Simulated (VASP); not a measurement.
Level of theory: LDA (Ceperley-Alder, Perdew-Zunger), VASP's LDA PAW potentials (set 64) (plane waves; VASP).

VASP ran on this input.

**INCAR**
```
ENCUT = 300
ISIF = 2
SIGMA = 0.1   # width (eV)
NELM = 100   # most electronic steps
LMAXMIX = 4   # l cut-off of mixed one-centre charges
LCHARG = F
EDIFF = 1E-6
ALGO = Normal   # blocked Davidson
LWAVE = F
SYSTEM = SiNi
LASPH = T   # aspherical one-centre terms
PREC = Accurate
LREAL = F   # projection in real space or not
ISMEAR = -1   # Fermi-Dirac
```

KPOINTS:
```
Automatic mesh
0
Gamma
6 9 5
0 0 0
```

**POSCAR**
```
SiNi
1
    5.0438510000     0.0000000000     0.0000000000
    0.0000000000     3.2581950000     0.0000000000
    0.0000000000     0.0000000000     5.4639540000
Si Ni
4 4
Direct
  0.8210900000   0.7500000000   0.5823200000
  0.1789100000   0.2500000000   0.4176800000
  0.6789100000   0.2500000000   0.0823200000
  0.3210900000   0.7500000000   0.9176800000
  0.5079500000   0.2500000000   0.6885200000
  0.4920500000   0.7500000000   0.3114800000
  0.9920500000   0.7500000000   0.1885200000
  0.0079500000   0.2500000000   0.8114800000
```

POTCAR, in this order: Si Ni (LDA.64 set). Program: vasp_std.

At this cut-off the stress carries a Pulay error, which pulls relaxed volumes low.

Question: What does the run give for the energy per atom (σ→0), pressure, largest force, band gap (on the k-mesh)?

Answer: 
```json
{
  "energy per atom (σ→0)": "-6.874 eV/atom",
  "band gap (on the k-mesh)": "none (metal, semimetal or under 0.01 eV)",
  "pressure": "6.04 GPa",
  "largest_force": "0.00755 Ry/bohr"
}
```

**OSZICAR**
```
...
DAV:   9    -0.550328402440E+02    0.19901E+00   -0.92017E-01  5124   0.127E+01    0.923E-01
DAV:  10    -0.550315523231E+02    0.12879E-02   -0.45619E-02  4660   0.188E+00    0.556E-01
DAV:  11    -0.550287897449E+02    0.27626E-02   -0.11217E-02  6135   0.132E+00    0.170E-01
DAV:  12    -0.550286611272E+02    0.12862E-03   -0.55181E-04  4536   0.159E-01    0.971E-02
DAV:  13    -0.550286218495E+02    0.39278E-04   -0.13168E-04  6285   0.924E-02    0.447E-02
DAV:  14    -0.550286195366E+02    0.23129E-05   -0.16929E-05  4666   0.380E-02    0.131E-02
DAV:  15    -0.550286190464E+02    0.49024E-06   -0.14073E-06  2816   0.686E-03
   1 F= -.55028619E+02 E0= -.54990857E+02  d E =-.755236E-01
```

The structure is orthorhombic NiSi (Pnma) from a computed database, with its cell rescaled. The cell was not relaxed at this level, and the positive pressure is that of a compressed cell. The run is not spin-polarised, so no magnetic state was tried.
